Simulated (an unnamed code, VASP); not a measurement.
## Cross-check of GeS (puckered GeS, 1 layer) between VASP and the unnamed code

One calculation is typed for both programs; each brings its own data sets. How far apart do they land? The structure shown is the end of the unnamed-code relaxation below.

Program: the unnamed code. Level of theory: plane waves, with VASP 6.6.1 beside it; PBE. Results are calculated unless marked as measured.

## Step 1: The structure

The cell holds 4 atoms: 2 Ge and 2 S. Its edges and angles: a = 4.544 Å, b = 3.634 Å, c = 19.440 Å, α = 90.0°, β = 90.0°, γ = 90.0°. Vacuum lies along c.

As a file:

```cif
data_structure
_symmetry_space_group_name_H-M 'P 1'
_symmetry_Int_Tables_number 1
_cell_length_a 4.5436
_cell_length_b 3.6342
_cell_length_c 19.4400
_cell_angle_alpha 90.000
_cell_angle_beta 90.000
_cell_angle_gamma 90.000
_cell_volume 321.00
loop_
_atom_site_label
_atom_site_type_symbol
_atom_site_fract_x
_atom_site_fract_y
_atom_site_fract_z
_atom_site_occupancy
Ge1 Ge 0.06961 0.00000 0.43387 1
Ge2 Ge 0.56961 0.50000 0.56613 1
S3 S 0.43039 0.50000 0.44572 1
S4 S 0.93039 0.00000 0.55428 1
```

## Step 2: unnamed code: relaxation, PBE

The unnamed code runs on its default PAW (the set named soft_2) files.

This run makes the geometry at which the two programs are then compared.

Contents of input.yaml:

```yaml
crystal:
  lattice:
    - [4.47, 0.0, 0.0]
    - [0.0, 3.67, 0.0]
    - [0.0, 0.0, 19.44]
  atoms:
    - { symbol: Ge, position: [0.06, 0.0, 0.4372427984] }
    - { symbol: S, position: [0.44, 0.5, 0.4423868313] }
    - { symbol: S, position: [0.94, 0.0, 0.5576131687] }
    - { symbol: Ge, position: [0.56, 0.5, 0.5627572016] }
kpoints:
  mp_grid: { grid: [8, 8, 1] }
hamiltonian:
  xc: pbe
scf:
  occupations: { method: fermi_dirac, width: 0.05 }
  convergence: { dr2_threshold: 1.0e-08 }
efield:
  axis: 3
  dipole_correction: true
  ramp_position: 0.97
  ramp_width: 0.04
relax:
  f_tol: 0.01
  cell: { fix: [c, alpha, beta] }
output:
  write_potential: true
  write_density: true
  volumetric_format: npy
```

Run with:

```sh
dft run input.yaml --threads 4 --pin off --max-ram 8192MiB --backend cpu --events-out ev --progress --plain --runs-dir out
```

Numbers of over 12 decimals in the logs are rounded to 6 here.

The log of the run:

```text
Warning: relax.cell: scf.convergence.dr2_threshold = 1e-8 eV is looser than the 4e-10 eV advised for a relaxation that steers and ends on the stress (1e-10 eV for each atom of the cell: 4). What an SCF threshold leaves in a stress goes as its square root, and in the free energy as the threshold itself, and one threshold admits the most on a small cell: [figures from the program's tests cut] Set scf.convergence.dr2_threshold to 4e-10 eV or tighter. The threshold is an SCF's pass mark: one that does not reach it within its budget of iterations ends unconverged, or closes short of it on a stop that the run arms, and scf.convergence.dr2_threshold's page says what that costs each kind of run
Engine: dft, aarch64-unknown-linux-gnu
Pseudopotentials: kind: paw
Pseudopotential: Ge, paw, valence charge 14, recommended cutoff 420 eV (normal), Ge.paw
Pseudopotential: S, paw, valence charge 6, recommended cutoff 420 eV (normal), S.paw
Functional definition: PBE
  parameter kappa = 0.804
  parameter beta = 0.066725
  exchange = pbe_x(kappa = kappa, mu = beta*pi^2/3)
  correlation = pbe_c(beta = beta)
Crystal: 4 atoms, lattice volume = 318.911 Å³
Basis set: ecut = 420 eV, 6271 PW (Γ), exchange–correlation on 60×50×270 points (8 copies of the dense FFT grid, shifted against one another)
Bands: 24, of which v1, the nominal top of the filled ones, is band 20 counted from 1 (19 counted from 0)
Symmetry: 2 space group operations
k-points: 25 of 64 (time reversal used)
Non-local potential: Ge, projectors of the file, l = 0: 2, l = 1: 2, l = 2: 3, l = 3: 1
Non-local potential: S, projectors of the file, l = 0: 2, l = 1: 2, l = 2: 2
PAW form: soft (Blöchl's): semilocal exchange-correlation on the pseudo side does not see the compensation charge
PAW one-centre angular grid: Ge, 590 points (default); XC on 64 Gauss nodes
PAW one-centre angular grid: S, 110 points (default); XC on 64 Gauss nodes
Initial density: superposition of atomic densities (neutral atoms: chi_scale 0, normalization atom), corrected by the library's trained network
Initial wavefunctions: pseudopotential atomic-orbital guess
Functional: x = pbe(κ = 0.804, μ = 0.219515), c = pbe(β = 0.066725)
SCF iter   1: F=—  HF=-10395.019679 eV  |F-HF|=—  |Δ(HF+E_count)|=         —  Δρ=1.28e-3  dr2=8.48e-3  ethr=1.77e-3  p=-0.000 e·Å  D=-3.36e-5 V/Å  ΔV_dip=0.00 eV  dr2_dipole=2.81e-8  V_vac-E_F(+/−)=4.41/4.41 eV  ⟨swp⟩=6.8  Hψ=2909  notcnv=0
efield: sawtooth ramp at fractional position 0.9700 (set: `efield.ramp_position`, or a place that a band, a saddle search or an elastic batch's reference lends), width 0.0400; the density the first Hamiltonian is built on has a dipole p = -0.000 e·Å; the dipole correction subtracts the counter field D = -3.36e-5 V/Å, which shifts the + side's vacuum level by +0.00 eV against the − side's; the planar-averaged density in the ramp window peaks in size at 1.4e-5 e/Å³
preconditioner: auto → Resta (q_TF=auto, 1.930 Å⁻¹)  ε∞=2.2  [insulator: Δε(μ)=1.526 eV  Ē_g=8.571 eV  σ=0.050 eV  W_gap=1.00  n_scr=38 (ndim 8)  ℏωp=9.3 eV  f_vac=0.675  D(μ)=0.00/eV (n_scr^D=0)  ε∞_Penn≈2.2  vacuum switching on, ρ_ref=5.3e-3 e/Å³]
SCF iter   2: F=—  HF=-10395.018735 eV  |F-HF|=—  |Δ(HF+E_count)|=   9.44e-4  Δρ=5.58e-4  dr2=1.55e-3  ethr=2.12e-5  p=0.000 e·Å  D=1.31e-5 V/Å  ΔV_dip=-0.00 eV  dr2_dipole=5.50e-8  V_vac-E_F(+/−)=4.36/4.36 eV  ⟨swp⟩=2.9  Hψ=1306  notcnv=0
SCF iter   3: F=—  HF=-10395.019105 eV  |F-HF|=—  |Δ(HF+E_count)|=   3.70e-4  Δρ=1.92e-4  dr2=2.03e-4  ethr=3.87e-6  p=-0.000 e·Å  D=-9.83e-5 V/Å  ΔV_dip=0.00 eV  dr2_dipole=4.31e-7  V_vac-E_F(+/−)=4.30/4.30 eV  ⟨swp⟩=3.0  Hψ=1100  notcnv=0
SCF iter   4: F=—  HF=-10395.019113 eV  |F-HF|=—  |Δ(HF+E_count)|=   7.06e-6  Δρ=6.39e-5  dr2=2.89e-5  ethr=5.08e-7  p=0.000 e·Å  D=9.97e-5 V/Å  ΔV_dip=-0.00 eV  dr2_dipole=8.92e-7  V_vac-E_F(+/−)=4.28/4.28 eV  ⟨swp⟩=2.0  Hψ=1100  notcnv=0
SCF iter   5: F=—  HF=-10395.019147 eV  |F-HF|=—  |Δ(HF+E_count)|=   3.45e-5  Δρ=2.90e-5  dr2=1.09e-5  ethr=7.22e-8  p=-0.000 e·Å  D=-2.08e-4 V/Å  ΔV_dip=0.00 eV  dr2_dipole=2.50e-6  V_vac-E_F(+/−)=4.28/4.27 eV  ⟨swp⟩=3.0  Hψ=1088  notcnv=0
SCF iter   6: F=—  HF=-10395.019146 eV  |F-HF|=—  |Δ(HF+E_count)|=   6.46e-7  Δρ=1.82e-5  dr2=3.72e-6  ethr=2.72e-8  p=0.000 e·Å  D=9.96e-5 V/Å  ΔV_dip=-0.00 eV  dr2_dipole=8.52e-7  V_vac-E_F(+/−)=4.27/4.27 eV  ⟨swp⟩=2.0  Hψ=732  notcnv=0
SCF iter   7: F=—  HF=-10395.019101 eV  |F-HF|=—  |Δ(HF+E_count)|=   4.52e-5  Δρ=7.59e-6  dr2=3.71e-7  ethr=9.29e-9  p=0.000 e·Å  D=1.50e-5 V/Å  ΔV_dip=-0.00 eV  dr2_dipole=5.56e-8  V_vac-E_F(+/−)=4.27/4.27 eV  ⟨swp⟩=2.0  Hψ=681  notcnv=0
[...]
Basis set: ecut = 420 eV, 6263 PW (Γ), exchange–correlation on 64×50×270 points (8 copies of the dense FFT grid, shifted against one another)
Initial wavefunctions: pseudopotential atomic-orbital guess (no wavefunctions were taken with the density)
iter 1 solved again at ethr=1.77e-7 eV; its pass at ethr=3.10e-3 eV (dr2=7.09e-5 eV) is discarded
SCF iter   1: F=—  HF=-10395.026321 eV  |F-HF|=—  |Δ(HF+E_count)|=         —  Δρ=2.42e-4  dr2=4.49e-6  ethr=1.77e-7  p=0.000 e·Å  D=4.47e-6 V/Å  ΔV_dip=-0.00 eV  dr2_dipole=4.53e-11  V_vac-E_F(+/−)=4.23/4.23 eV  ⟨swp⟩=3.8  Hψ=4823  notcnv=0
efield: sawtooth ramp at fractional position 0.9700 (set: `efield.ramp_position`, or a place that a band, a saddle search or an elastic batch's reference lends), width 0.0400; the density the first Hamiltonian is built on has a dipole p = 0.000 e·Å; the dipole correction subtracts the counter field D = 4.47e-6 V/Å, which shifts the + side's vacuum level by -0.00 eV against the − side's; the planar-averaged density in the ramp window peaks in size at 1.6e-6 e/Å³
preconditioner: auto → Resta (q_TF=auto, 1.928 Å⁻¹)  ε∞=2.2  [insulator: Δε(μ)=1.785 eV  Ē_g=8.597 eV  σ=0.050 eV  W_gap=1.00  n_scr=38 (ndim 8)  ℏωp=9.3 eV  f_vac=0.675  D(μ)=0.00/eV (n_scr^D=0)  ε∞_Penn≈2.2  vacuum switching on, ρ_ref=5.4e-3 e/Å³]
SCF iter   2: F=—  HF=-10395.032975 eV  |F-HF|=—  |Δ(HF+E_count)|=   6.65e-3  Δρ=1.21e-4  dr2=1.02e-6  ethr=1.12e-8  p=0.000 e·Å  D=5.87e-6 V/Å  ΔV_dip=-0.00 eV  dr2_dipole=2.21e-11  V_vac-E_F(+/−)=4.23/4.23 eV  ⟨swp⟩=3.0  Hψ=944  notcnv=0
SCF iter   3: F=—  HF=-10395.036326 eV  |F-HF|=—  |Δ(HF+E_count)|=   3.35e-3  Δρ=1.47e-5  dr2=5.04e-8  ethr=2.55e-9  p=0.000 e·Å  D=3.17e-6 V/Å  ΔV_dip=-0.00 eV  dr2_dipole=6.58e-10  V_vac-E_F(+/−)=4.23/4.23 eV  ⟨swp⟩=3.0  Hψ=959  notcnv=0
SCF iter   4: F=—  HF=-10395.036452 eV  |F-HF|=—  |Δ(HF+E_count)|=   1.27e-4  Δρ=1.76e-6  dr2=1.63e-8  ethr=2.50e-11  p=0.000 e·Å  D=1.35e-5 V/Å  ΔV_dip=-0.00 eV  dr2_dipole=2.90e-9  V_vac-E_F(+/−)=4.23/4.23 eV  ⟨swp⟩=12.4  Hψ=4652  notcnv=0
SCF iter   5: F=-10395.036455 eV  HF=-10395.036455 eV  |F-HF|=2.55e-7  |Δ(HF+E_count)|=   2.59e-6  Δρ=6.98e-7  dr2=8.51e-9  ethr=2.50e-11  p=0.000 e·Å  D=3.79e-7 V/Å  ΔV_dip=-0.00 eV  dr2_dipole=2.18e-9  V_vac-E_F(+/−)=4.23/4.23 eV  ⟨swp⟩=9.7  Hψ=3909  notcnv=0
SCF 8 converged in 5 iterations: F = -10395.036455 eV  dr2 = 8.51e-9
relax step   8: F+E_penalty+E_count = -10395.03645521 eV  Δ(F+E_penalty+E_count) = -7.371e-5 eV  max|allowed force component| = 6.848e-3 eV/Å  Δτ_max = 0.0000 Å  P = +0.007 GPa  Ω = 320.995 Å³  fix = [c, alpha, beta]  reactions: c +0.008 GPa; beta -0.000 GPa/rad  stress off target by 9.08e-3 GPa on what of the cell is left free  SCF on the basis re-selected at this cell (its energy is not comparable with the rows above)  (5 SCF iters)
basis re-selected at this cell: Δ(F+E_penalty+E_count) = -7.371e-5 eV, ΔP = +0.000 GPa vs the last step (what re-selecting the basis moved, of the pressure what is left beyond the Pulay correction that the steps carried, after the strain that the cell walked since its last selection, with what the two solves' SCF thresholds leave and, on support functions, any second-order correction that the steps lacked; it is no measure of the basis error at this ecutwfc). The dense FFT grid was sized anew with the basis: this SCF ran on 32×25×135 points, the steps before it on 30×25×135, so part of this shift can come from that change (see relax.cell in the input reference). [rest of the remark cut]
WARN: The input density's exchange-correlation potential varies sharply where the density is thin. Do not read a vacuum level from v_tot or v_xc, or from such a field of the output density. On a cell that repeats whose density bears no net charge and no dipole along the vacuum's axis use v_es (v_loc + v_h of the components); under efield.dipole_correction with no amplitude use v_es + v_field, which holds any external [...]
SCF converged after 5 iterations
Free energy (F): -10395.036455 eV
Harris-Foulkes:  -10395.036455 eV  (|F-HF|=2.55e-7)
Internal energy: -10395.036455 eV  (E = F + TS)
E sigma→0 (E₀):  -10395.036455 eV
Fermi energy:    -1.065671 eV
Dipole field:    D = 0.000050 V/Å  (p = 0.000089 e·Å, saw-weighted, corrected)
Work function:   Φ+ = 4.2324 eV   Φ− = 4.2334 eV
Levels:          The Fermi level and band energies are counted from a zero that moves with the ramp; work functions are not
--- Per-component energies (eV) ---
  E_band       = -665.315105
  E_kinetic    = 430.414456
  E_local      = -22061.959361  (includes V_loc(G=0)·N_el)
  E_nonlocal   = 885.713153
  E_hartree    = 10499.627795
  E_xc         = -343.465450
  E_vxc        = -300.925354  (∫ρ·V_xc dr)
  E_paw        = -5230.613033  (= ΣΔE_a)
  E_vpaw       = -617.815051  (= ΣTr[D̂ρ^β])
  E_aug_tail   = 0.000646  (compensation charges beyond the density's cutoff)
  E_efield     = 0.000000  (sawtooth field / dipole correction)
  E_vefield    = -0.000389  (∫n·V_field dr)
  E_ewald      = 5425.245337
  E_smearing   = -0.000000  (= −TS)
  E_closure    = 0.000000  (closes the sum)
  Σ components = -10395.036455   (vs F -10395.036455, Δ=0.00e0)
--- Forces (eV/Å), atoms counted from 1 ---
  atom   1  Ge    -0.00677906    -0.00000000    -0.00569874
  atom   2  S      0.00663886     0.00000000    -0.00058737
  atom   3  S      0.00684718     0.00000000     0.00088620
  atom   4  Ge    -0.00670923    -0.00000000     0.00538450
  max |Σ_I F_I| component: 1.54e-5 eV/Å
--- Stress (GPa, compression-positive) ---
        0.009085      -0.000000       0.000157
       -0.000000       0.003019      -0.000000
        0.000157      -0.000000       0.007907
  P = ⅓ Tr σ = 0.0067 GPa (0.067 kbar)
--- Band table (eV; the first three rows and the last of 25) ---
  k-point 0: bands = [... 16 lower, -4.6470, -3.3518, -3.3473, -1.9589, -0.0692, 1.0219, 1.5755, 2.4943]
  k-point 1: bands = [... 16 lower, -4.8964, -3.7316, -3.1204, -2.0286, 0.0660, 1.3178, 1.6724, 2.2332]
  k-point 2: bands = [... 16 lower, -4.7446, -3.9759, -2.9468, -2.2801, 0.3012, 0.4574, 1.7544, 1.7745]
  k-point 24: bands = [... 16 lower, -5.4802, -5.4801, -2.9817, -2.9816, 1.5956, 1.5957, 2.5847, 2.5848]
--- Relaxed structure (7 steps of the walk, 7 accepted, 1 SCFs on fresh bases) ---
  F+E_penalty+E_count = -10395.03645521 eV   max|allowed force component| = 6.848e-3 eV/Å   (the final SCF, on the basis selected at the relaxed cell)
  cell:  # Å, volume = 320.9953 Å³
    - [4.543584, 0.0, 0]
    - [0.0, 3.634158, 0.0]
    - [0, 0.0, 19.44]
  atoms:
    - { symbol: Ge, position: [0.069610, 0.0, 0.433872] }
    - { symbol: S, position: [0.430400, 0.500000, 0.445723] }
    - { symbol: S, position: [0.930389, 0.0, 0.554275] }
    - { symbol: Ge, position: [0.569601, 0.500000, 0.566130] }
```

Wall time 28 s (4 threads of Arm Neoverse V2, shared host); peak memory 0.63 GiB.

[end of part 1 of 2]

[Lines on the potential files, build, host, timing and source positions are cut from VASP's logs without a mark.]

[Logs are printed without paths, hosts, clocks, repeated set-up lines and the standing remarks that a program may print on its own settings, such as how far it seeks lower states.]

[Hosts, paths, dates, database ids (printed as entryN), source tags and the programs' standing remarks are cut or masked in the printed files.]

[VASP runs that did not converge can be left out without a line of their own.]
